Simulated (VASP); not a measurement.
## Gap, carriers and strain in GeW

Wanted: where the band edges of GeW lie, how heavy the carriers are and how strain moves the gap. The cell is generated by rule, not measured, and may not be a known phase.

Calculated with VASP 6.6.1; LDA; plane waves and PAW (W, Ge_d), in the first sound run; inputs show where later runs differ.

The structure was built from a prototype and need not be the compound's stable phase.

**1. The starting structure**

The structure is cubic, space group Fm-3m (No. 225). The conventional cell has a = 5.520 Å, b = 5.520 Å, c = 5.520 Å, α = 90.00°, β = 90.00°, γ = 90.00°. Nearest to W lie 6 Ge at 2.76 Å. Nearest to Ge lie 6 W at 2.76 Å. Farther neighbours are not listed.

As a file:

```cif
data_structure
_symmetry_space_group_name_H-M 'P 1'
_symmetry_Int_Tables_number 1
_cell_length_a 3.9032
_cell_length_b 3.9032
_cell_length_c 3.9032
_cell_angle_alpha 60.000
_cell_angle_beta 60.000
_cell_angle_gamma 60.000
_cell_volume 42.05
loop_
_atom_site_label
_atom_site_type_symbol
_atom_site_fract_x
_atom_site_fract_y
_atom_site_fract_z
_atom_site_occupancy
W1 W 0.00000 0.00000 0.00000 1
Ge2 Ge 0.50000 0.50000 0.50000 1
```

**2. Relaxation of the atoms**

The cell is kept as given; the atoms are relaxed first, so that no residual force shifts the band edges.

File INCAR:

```
SYSTEM = GeW
PREC = Accurate
ENCUT = 410
EDIFF = 1E-06
NELM = 100
ISMEAR = 0
SIGMA = 0.02
LREAL = .FALSE.
ALGO = Normal
GGA = CA
NBANDS = 16
LORBIT = 11
LWAVE = .FALSE.
LCHARG = .FALSE.
KPAR = 4
IBRION = 2
NSW = 40
ISIF = 2
EDIFFG = -0.005
```

File POSCAR:

```
GeW
1.0
    0.0000000000      2.7600000000      2.7600000000
    2.7600000000      0.0000000000      2.7600000000
    2.7600000000      2.7600000000      0.0000000000
W Ge
1 1
Direct
    0.0000000000      0.0000000000      0.0000000000
    0.5000000000      0.5000000000      0.5000000000
```

File KPOINTS:

```
Automatic mesh
0
Gamma
8 8 8
0 0 0
```

The projector-augmented-wave data sets are W and Ge_d (LDA family, release 64).

On the command line:

```
> mpirun -np 4 vasp_std
```

The log of the run:

```text
[banner, memory and clock lines left out]
running    4 mpi-ranks, on    1 nodes
 distrk:  each k-point on    1 cores,    4 groups
 distr:  one band on    1 cores,    1 groups

 POSCAR found type information on POSCAR W Ge
 POSCAR found :  2 types and       2 ions
 LDA part: xc-table for (Slater(with rela. corr.)+CA(PZ))
 , standard interpolation
 POSCAR, INCAR and KPOINTS ok, starting setup
 FFT: planning ... GRIDC
 FFT: planning ... GRID_SOFT
 FFT: planning ... GRID
 WAVECAR not read
 entering main loop
       N       E                     dE             d eps       ncg     rms          rms(c)
DAV:   1     0.916525245088E+02    0.91653E+02   -0.89400E+03  1000   0.230E+03
DAV:   2    -0.664451519871E+01   -0.98297E+02   -0.95457E+02  1064   0.428E+02
DAV:   3    -0.177746810899E+02   -0.11130E+02   -0.11023E+02  1064   0.956E+01
DAV:   4    -0.180479106260E+02   -0.27323E+00   -0.27317E+00  1200   0.158E+01
DAV:   5    -0.180522029510E+02   -0.42923E-02   -0.42922E-02  1096   0.220E+00    0.123E+01
DAV:   6    -0.167117724845E+02    0.13404E+01   -0.63885E+00  1216   0.103E+01    0.241E+00
DAV:   7    -0.166688877876E+02    0.42885E-01   -0.23840E-01  1160   0.565E+00    0.218E+00
DAV:   8    -0.166556718949E+02    0.13216E-01   -0.51339E-02  1232   0.260E+00    0.232E-01
DAV:   9    -0.166544202312E+02    0.12517E-02   -0.65877E-03  1200   0.138E+00    0.180E-01
DAV:  10    -0.166543352114E+02    0.85020E-04   -0.25689E-04  1056   0.170E-01    0.228E-02
DAV:  11    -0.166543259013E+02    0.93101E-05   -0.60389E-05  1200   0.125E-01    0.205E-02
DAV:  12    -0.166543247471E+02    0.11542E-05   -0.33143E-06  1168   0.202E-02    0.387E-03
DAV:  13    -0.166543247221E+02    0.24997E-07   -0.31270E-07   568   0.699E-03
   1 F= -.16654325E+02 E0= -.16653468E+02  d E =-.166543E+02
 curvature:   0.00 expect dE= 0.000E+00 dE for cont linesearch  0.000E+00
 trial: gam= 0.00000 g(F)=  0.143E-59 g(S)=  0.000E+00 ort = 0.000E+00 (trialstep = 0.100E+01)
 search vector abs. value=  0.100E-09
 reached required accuracy - stopping structural energy minimisation
```

It took 5.6 s on 4 MPI ranks of AMD EPYC 7R43, shared host; peak memory 0.45 GiB; 20 s of CPU time.

Lines that name or quote the potential files are left out of all logs, and their timing lines are given in words.

From OUTCAR (step 2):

```text
ion  position               nearest neighbor table
   1  0.000  0.000  0.000-   2 2.76   2 2.76   2 2.76   2 2.76   2 2.76   2 2.76
   2  0.500  0.500  0.500-   1 2.76   1 2.76   1 2.76   1 2.76   1 2.76   1 2.76

  LATTYP: Found a face centered cubic cell.
 ALAT       =     5.5200000000

 Subroutine GETGRP returns: Found 48 space group operations
 (whereof 48 operations were pure point group operations)

The static configuration has the point symmetry O_h .

 Found     29 irreducible k-points:

   k-points           NKPTS =     29   k-points in BZ     NKDIM =     29   number of bands    NBANDS=     16

   dimension x,y,z NGX =    28 NGY =   28 NGZ =   28
   dimension x,y,z NGXF=    56 NGYF=   56 NGZF=   56

   ENCUT  =  410.0 eV  30.13 Ry    5.49 a.u.   6.44  6.44  6.44*2*pi/ulx,y,z

   NELECT =      20.0000    total number of electrons

 k-points in reciprocal lattice and weights: Automatic mesh
   0.00000000  0.00000000  0.00000000       0.002
   0.12500000  0.00000000  0.00000000       0.016
   0.25000000  0.00000000  0.00000000       0.016
   0.37500000  0.00000000  0.00000000       0.016
   0.50000000  0.00000000  0.00000000       0.008
   0.12500000  0.12500000  0.00000000       0.012
   0.25000000  0.12500000  0.00000000       0.047
   0.37500000  0.12500000  0.00000000       0.047
   0.50000000  0.12500000  0.00000000       0.047
[...]
-0.37500000  0.50000000  0.12500000       0.023
  -0.25000000  0.50000000  0.25000000       0.012

 average (electrostatic) potential at core
       1 -41.6605       2 -74.6097

 E-fermi :   5.1501

 k-point     1 :       0.0000    0.0000    0.0000
  band No.  band energies     occupation
    ...
      7       3.9253      2.00000
      8       3.9253      2.00000
      9       3.9253      2.00000
     10       4.3789      2.00000
     11       4.3789      2.00000
     12       7.1417      0.00000
     13       7.1417      0.00000
     14       7.1417      0.00000
     15      10.0243      0.00000
     16      13.6318      0.00000

 k-point     2 :       0.1250    0.0000    0.0000
  band No.  band energies     occupation
    ...
      7       3.4583      2.00000
      8       3.7122      2.00000
      9       3.7122      2.00000
     10       4.2087      2.00000
     11       4.2087      2.00000
     12       6.2656      0.00000
     13       7.9501      0.00000
     14       7.9501      0.00000
     15      11.3476      0.00000
     16      13.7930      0.00000

 k-point     3 :       0.2500    0.0000    0.0000
  band No.  band energies     occupation
    ...
      7       2.0255      2.00000
      8       2.9205      2.00000
      9       2.9205      2.00000
     10       4.6124      2.00000
     11       4.6124      2.00000
     12       5.6778      0.00000
     13       9.4899      0.00000
     14       9.4899      0.00000
     15      11.7069      0.00000
     16      14.4268      0.00000

  Total       -7.5975218     -7.5975218     -7.5975218     -0.0000000     -0.0000000      0.0000000
  in kB     -289.4844888   -289.4844888   -289.4844888     -0.0000000     -0.0000000      0.0000000
  external PRESSURE =    -289.4844888 kB  Pullay stress =       0.0000000 kB

  energy-cutoff  :      410.00
  volume of cell :       42.05
      direct lattice vectors                 reciprocal lattice vectors
     0.000000000  2.760000000  2.760000000    -0.181159420  0.181159420  0.181159420
     2.760000000  0.000000000  2.760000000     0.181159420 -0.181159420  0.181159420
     2.760000000  2.760000000  0.000000000     0.181159420  0.181159420 -0.181159420

 POSITION                                       TOTAL-FORCE (eV/Angst)
 -----------------------------------------------------------------------------------
      0.00000      0.00000      0.00000        -0.000000      0.000000      0.000000
      2.76000      2.76000      2.76000         0.000000     -0.000000     -0.000000
 -----------------------------------------------------------------------------------
    total drift:                                0.000000      0.000000      0.000000

  FREE ENERGIE OF THE ION-ELECTRON SYSTEM (eV)
  ---------------------------------------------------
  free  energy   TOTEN  =       -16.6543247221 eV

  energy  without entropy=      -16.6526115688  energy(sigma->0) =      -16.65346815

 reached required accuracy - stopping structural energy minimisation

 total charge
# of ion       s       p       d       tot
------------------------------------------
    1        0.470   0.324   3.888   4.682
    2        1.121   1.209  10.033  12.363
--------------------------------------------------
tot          1.591   1.533  13.921  17.045

[... 3 further parts left out ...]
```

CONTCAR:

```
GeW
   1.00000000000000
     0.0000000000000000    2.7599999999999998    2.7599999999999998
     2.7599999999999998    0.0000000000000000    2.7599999999999998
     2.7599999999999998    2.7599999999999998    0.0000000000000000
  W               Ge
     1     1
Direct
     0.0000000000000000    0.0000000000000000    0.0000000000000000
     0.5000000000000000    0.5000000000000000    0.5000000000000000
```

The k-mesh is coarse for a metal. The data set W keeps the semicore shell frozen, which is cheaper and a little less accurate. The run keeps the 48 symmetry operations of its start, so it cannot find a distortion of lower symmetry.

The forces vanish from the start, and no atom moves.

Numbers from this step:

| Item | Value |
| --- | --- |
| SCF cycles | 13 |
| electrons | 20 |
| bands | 16 |
| irreducible k-points | 29 |
| symmetry operations | 48 |
| free energy (TOTEN) | -16.65 eV |
| energy at zero smearing | -16.65 eV |
| Fermi energy | 5.150 eV |
| pressure | -28.95 GPa |
| metallic | yes |

**3. Bands on a dense mesh**

A dense even mesh and a path are solved together, since either alone can miss a band edge.

INCAR: that of step 2 with these lines changed.

```diff
@@ -10,3 +10,3 @@
 GGA = CA
-NBANDS = 16
+NBANDS = 22
 LORBIT = 11
@@ -15,5 +15,2 @@
 KPAR = 4
-IBRION = 2
-NSW = 40
 ISIF = 2
-EDIFFG = -0.005
```

POSCAR is that of step 2.

File KPOINTS:

```
Automatic mesh
0
Gamma
12 12 12
0 0 0
```

File KPOINTS_OPT:

```
Line mode
24
Line-mode
Reciprocal
  0.00000000   0.00000000   0.00000000 GAMMA
  0.50000000   0.00000000   0.50000000 X

  0.50000000   0.00000000   0.50000000 X
  0.50000000   0.25000000   0.75000000 W

  0.50000000   0.25000000   0.75000000 W
  0.37500000   0.37500000   0.75000000 K

  0.37500000   0.37500000   0.75000000 K
  0.00000000   0.00000000   0.00000000 GAMMA

  0.00000000   0.00000000   0.00000000 GAMMA
  0.50000000   0.50000000   0.50000000 L

  0.50000000   0.50000000   0.50000000 L
  0.62500000   0.25000000   0.62500000 U

  0.62500000   0.25000000   0.62500000 U
  0.50000000   0.25000000   0.75000000 W

  0.50000000   0.25000000   0.75000000 W
  0.50000000   0.50000000   0.50000000 L

  0.50000000   0.50000000   0.50000000 L
  0.37500000   0.37500000   0.75000000 K

  0.62500000   0.25000000   0.62500000 U
  0.50000000   0.00000000   0.50000000 X
```

On the command line:

```
> mpirun -np 4 vasp_std
```

The log of the run:

```text
[... set-up lines as in an earlier step ...]
 entering main loop
       N       E                     dE             d eps       ncg     rms          rms(c)
DAV:   1     0.116248942344E+03    0.11625E+03   -0.79475E+03  4040   0.165E+03
DAV:   2    -0.926488495376E+00   -0.11718E+03   -0.11041E+03  3396   0.448E+02
DAV:   3    -0.175860402256E+02   -0.16660E+02   -0.16460E+02  3672   0.843E+01
DAV:   4    -0.180442811411E+02   -0.45824E+00   -0.45805E+00  3648   0.146E+01
DAV:   5    -0.180498428439E+02   -0.55617E-02   -0.55616E-02  3708   0.188E+00    0.123E+01
DAV:   6    -0.167285052078E+02    0.13213E+01   -0.44222E+00  4180   0.751E+00    0.239E+00
DAV:   7    -0.166852154769E+02    0.43290E-01   -0.21113E-01  3874   0.436E+00    0.225E+00
DAV:   8    -0.166718518961E+02    0.13364E-01   -0.38710E-02  4322   0.180E+00    0.255E-01
DAV:   9    -0.166707414786E+02    0.11104E-02   -0.42200E-03  4240   0.908E-01    0.174E-01
DAV:  10    -0.166706616597E+02    0.79819E-04   -0.19302E-04  4392   0.164E-01    0.219E-02
DAV:  11    -0.166706546038E+02    0.70560E-05   -0.41061E-05  4272   0.902E-02    0.193E-02
DAV:  12    -0.166706537971E+02    0.80666E-06   -0.17026E-06  3458   0.135E-02
   1 F= -.16670654E+02 E0= -.16670309E+02  d E =-.690097E-03
 Start KPOINTS_OPT (optional k-point list driver)
k-point batch [1-72\240]
       N       E                     dE             ncg
DAV:   1    -0.266482144214E+04   -0.43724E+05     3912
DAV:   2    -0.114036780272E+05   -0.87389E+04     3388
DAV:   3    -0.126374710692E+05   -0.12338E+04     3714
DAV:   4    -0.126719424989E+05   -0.34471E+02     3678
DAV:   5    -0.126723628307E+05   -0.42033E+00     3756
DAV:   6    -0.126723713669E+05   -0.85362E-02     3728
DAV:   7    -0.126723715972E+05   -0.23037E-03     3752
DAV:   8    -0.126723716039E+05   -0.67291E-05     3102
DAV:   9    -0.126723716044E+05   -0.45406E-06     2544
[...]
k-point batch [217-240\240]
       N       E                     dE             ncg
DAV:   1     0.280749738868E+05   -0.16601E+05     1278
DAV:   2     0.250024802335E+05   -0.30725E+04     1110
DAV:   3     0.245603222948E+05   -0.44216E+03     1248
DAV:   4     0.245469577928E+05   -0.13365E+02     1206
DAV:   5     0.245467902711E+05   -0.16752E+00     1290
DAV:   6     0.245467869415E+05   -0.33296E-02     1212
DAV:   7     0.245467868537E+05   -0.87767E-04     1278
DAV:   8     0.245467868512E+05   -0.25454E-05     1114
DAV:   9     0.245467868511E+05   -0.13610E-06      798
```

The job ended after 39 s (4 MPI ranks; peak memory 0.67 GiB; 2.5 min of CPU time).

From OUTCAR (step 3):

```text
The static configuration has the point symmetry O_h .

 Found     72 irreducible k-points:

   k-points           NKPTS =     72   k-points in BZ     NKDIM =     72   number of bands    NBANDS=     22

   NELECT =      20.0000    total number of electrons

 E-fermi :   5.0716

 k-point     1 :       0.0000    0.0000    0.0000
  band No.  band energies     occupation
    ...
      7       3.9233      2.00000
      8       3.9233      2.00000
      9       3.9233      2.00000
     10       4.3778      2.00000
     11       4.3778      2.00000
     12       7.1437      0.00000
     13       7.1437      0.00000
     14       7.1437      0.00000
     15      10.0254      0.00000
     16      13.6309      0.00000
    ...

 k-point     2 :       0.0833    0.0000    0.0000
  band No.  band energies     occupation
    ...
      7       3.7243      2.00000
      8       3.8907      2.00000
      9       3.8907      2.00000
     10       4.2048      2.00000
     11       4.2048      2.00000
     12       6.6362      0.00000
     13       7.5405      0.00000
     14       7.5405      0.00000
     15      10.7356      0.00000
     16      13.7388      0.00000
    ...

  Total       -7.6363020     -7.6363020     -7.6363020      0.0000000      0.0000000      0.0000000
  in kB     -290.9621080   -290.9621080   -290.9621080      0.0000000      0.0000000      0.0000000
  external PRESSURE =    -290.9621080 kB  Pullay stress =       0.0000000 kB

 POSITION                                       TOTAL-FORCE (eV/Angst)
 -----------------------------------------------------------------------------------
      0.00000      0.00000      0.00000         0.000000     -0.000000     -0.000000
      2.76000      2.76000      2.76000        -0.000000      0.000000      0.000000
 -----------------------------------------------------------------------------------
    total drift:                                0.000000      0.000000      0.000000

  FREE ENERGIE OF THE ION-ELECTRON SYSTEM (eV)
  ---------------------------------------------------
  free  energy   TOTEN  =       -16.6706537971 eV

  energy  without entropy=      -16.6699637000  energy(sigma->0) =      -16.67030875

 total charge
# of ion       s       p       d       tot
------------------------------------------
    1        0.464   0.325   3.891   4.680
    2        1.121   1.210  10.033  12.364
--------------------------------------------------
tot          1.585   1.534  13.924  17.044

[... 6 parts as in an earlier step ...]

[... 6 further parts left out ...]
```

This step gave:

* SCF cycles: 12
* bands: 22
* irreducible k-points: 72
* free energy (TOTEN): -16.67 eV
* energy at zero smearing: -16.67 eV
* Fermi energy: 5.072 eV
* pressure: -29.10 GPa

The electronic bands at the labelled points (eV, zero at the Fermi level; # counts the bands kept):

| point | #2 | #3 | #4 | #5 | #6 | #7 | #8 | #9 |
| --- | --- | --- | --- | --- | --- | --- | --- | --- |
| Γ | -1.15 | -1.15 | -1.15 | -0.69 | -0.69 | 2.07 | 2.07 | 2.07 |
| 0.52 of the way | -3.55 | -1.89 | -1.15 | -1.15 | -0.34 | 2.24 | 2.24 | 2.66 |
| X | -3.43 | -2.42 | -0.29 | -0.29 | 0.00 | 0.80 | 0.80 | 0.80 |
| 0.48 of the way | -3.39 | -2.73 | -2.24 | 0.15 | 0.40 | 0.80 | 0.86 | 1.82 |
| W | -3.32 | -3.18 | -3.18 | 0.43 | 0.78 | 0.78 | 0.80 | 2.06 |
| 0.48 of the way | -3.64 | -3.30 | -2.57 | -0.16 | 0.59 | 1.13 | 1.19 | 2.29 |
| K | -3.79 | -3.34 | -2.07 | -0.73 | 0.51 | 1.26 | 1.48 | 2.81 |
| 0.48 of the way | -3.70 | -2.51 | -2.48 | -0.52 | 0.18 | 1.20 | 2.42 | 6.38 |
| Γ | -1.15 | -1.15 | -1.15 | -0.69 | -0.69 | 2.07 | 2.07 | 2.07 |
| 0.48 of the way | -2.90 | -2.09 | -2.09 | -0.51 | -0.51 | 0.62 | 4.28 | 4.28 |
| L | -5.74 | -2.92 | -2.92 | 0.33 | 0.33 | 0.77 | 4.35 | 6.86 |
| 0.52 of the way | -5.11 | -3.04 | -2.64 | 0.06 | 0.34 | 0.65 | 3.43 | 4.63 |
| U | -3.79 | -3.34 | -2.07 | -0.73 | 0.51 | 1.26 | 1.48 | 2.81 |
| 0.52 of the way | -3.64 | -3.30 | -2.57 | -0.16 | 0.59 | 1.13 | 1.19 | 2.29 |
| W | -3.32 | -3.18 | -3.18 | 0.43 | 0.78 | 0.78 | 0.80 | 2.06 |
| 0.52 of the way | -5.04 | -3.03 | -2.66 | 0.14 | 0.29 | 0.62 | 3.65 | 3.69 |
| L | -5.74 | -2.92 | -2.92 | 0.33 | 0.33 | 0.77 | 4.35 | 6.86 |
| 0.48 of the way | -5.21 | -3.02 | -2.69 | 0.11 | 0.34 | 0.64 | 3.65 | 4.81 |
| K | -3.79 | -3.34 | -2.07 | -0.73 | 0.51 | 1.26 | 1.48 | 2.81 |
| jump to U | -3.79 | -3.34 | -2.07 | -0.73 | 0.51 | 1.26 | 1.48 | 2.81 |
| 0.48 of the way | -3.41 | -2.77 | -1.31 | -0.89 | 0.72 | 0.93 | 1.30 | 1.35 |
| X | -3.43 | -2.42 | -0.29 | -0.29 | 0.00 | 0.80 | 0.80 | 0.80 |

Of the projections kept (W, Ge), the largest for each band there; the rest of the weight can lie on other orbitals:

```
point       #2      #3       #4       #5      #6       #7       #8       #9
    Γ   W 0.96  W 0.96   W 0.96   W 0.94  W 0.94  Ge 0.88  Ge 0.88  Ge 0.88
    X  Ge 0.59  W 0.95  Ge 0.71  Ge 0.71  W 0.95   W 1.00   W 1.00   W 0.90
    W   W 0.67  W 0.63   W 0.63   W 0.93  W 0.83   W 0.83   W 1.00   W 0.86
    K   W 0.67  W 0.54   W 0.70   W 0.88  W 1.00   W 0.93   W 0.88   W 0.72
    Γ   W 0.96  W 0.96   W 0.96   W 0.94  W 0.94  Ge 0.88  Ge 0.88  Ge 0.88
    L   W 0.67  W 0.74   W 0.74   W 0.99  W 0.99   W 0.97  Ge 0.64   W 0.69
```

The electronic bands as a text plot (rows in eV, shown from -8.0 to 3.4 only):

```
    3.2 |                *      *             *            * *
    2.7 |    **         *           *        * *    *
    2.3 |***** *     ***    ********            ****        * *
    1.8 |     **   **     **     * *          *              *
    1.3 |       * *    **********   *          **  *         ***
    0.8 |       ********             ** *******  ************ ***
    0.3 |         ***** ******         ***********************  *
   -0.1 |    *******   *  *** *        *     *  *   *      **
   -0.6 |****  **       **   ******* **       **             *  *
   -1.1 |******   *            ******                         **
   -1.6 | ***                  **   *
   -2.0 |    ***   *    **    **     **        *             **
   -2.5 |  *    ****   *  *****      * *    *** *   **     **  **
   -3.0 |   *       ***   *** *       * *******  ************
   -3.5 |    *  **********   *                 ****          ****
   -3.9 |     **        **             *       *   *         *
   -4.4 |                 ***                 *     *       *
   -4.9 |                               *    *       *     *
   -5.4 |                                  **         *   *
   -5.9 |                                **            ***
   -6.3 |
   -6.8 |
   -7.3 |
   -7.8 |
         Γ       X    W  K        Γ      L     U  W     L   K|U X
```

At -29.1 GPa the cell is away from the equilibrium volume of this level: left free, it would shrink.

(Part 1 of 3 ends here.)

[Lines on the potential files, build, host, timing and source positions are cut from VASP's logs without a mark.]

[Logs are printed without paths, hosts, clocks, repeated set-up lines and the standing remarks that a program may print on its own settings, such as how far it seeks lower states.]

[Hosts, paths, dates, database ids (printed as entryN), source tags and the programs' standing remarks are cut or masked in the printed files.]

[In band tables of VASP the shares of atoms and orbitals are scaled to a sum of 1 inside the atoms' spheres.]
